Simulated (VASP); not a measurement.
ZnO (relaxed from the wurtzite structure, space group P6_3mc) is relaxed at rising pressure, each step from the one before. Symmetry mostly holds the structure type, and other phases were not tried. The mesh follows the cell, and a change of mesh leaves a small step in the series.

Here is the system:

```
ZnO
1.0
    3.23341     0.00000     0.00000
   -1.61670     2.80021     0.00000
    0.00000     0.00000     5.23572
Zn O
2 2
Direct
  0.33333   0.66667   0.99862
  0.66667   0.33333   0.49862
  0.33333   0.66667   0.37638
  0.66667   0.33333   0.87638
```

All values below come from PBEsol GGA, VASP's PBE PAW potentials (set 64) (plane waves; VASP). Run with 620 eV cut-off, 8×8×4 Γ-centred mesh, Gaussian smearing of 0.050 eV, potentials Zn O.

```
P (GPa)  V (Å³/atom)  H − H(0) (eV/atom)  space group  k-mesh
-------  -----------  ------------------  -----------  ------
0              11.85               0.000       P6_3mc   8×8×4
5              11.47               0.364       P6_3mc   8×8×5
10             11.15               0.718       P6_3mc   8×8×5
20             10.64               1.398       P6_3mc   8×8×5
30             10.22               2.049       P6_3mc   8×8×5
45              9.71               2.982       P6_3mc   8×8×5
```

Pressures at which the relaxation failed are left out.

The structure was generated: ZnO was put into the wurtzite type (P6_3mc), its known phase at ambient pressure. Under pressure ZnO turns to the rock-salt type, so the rows at high pressure describe metastable wurtzite.
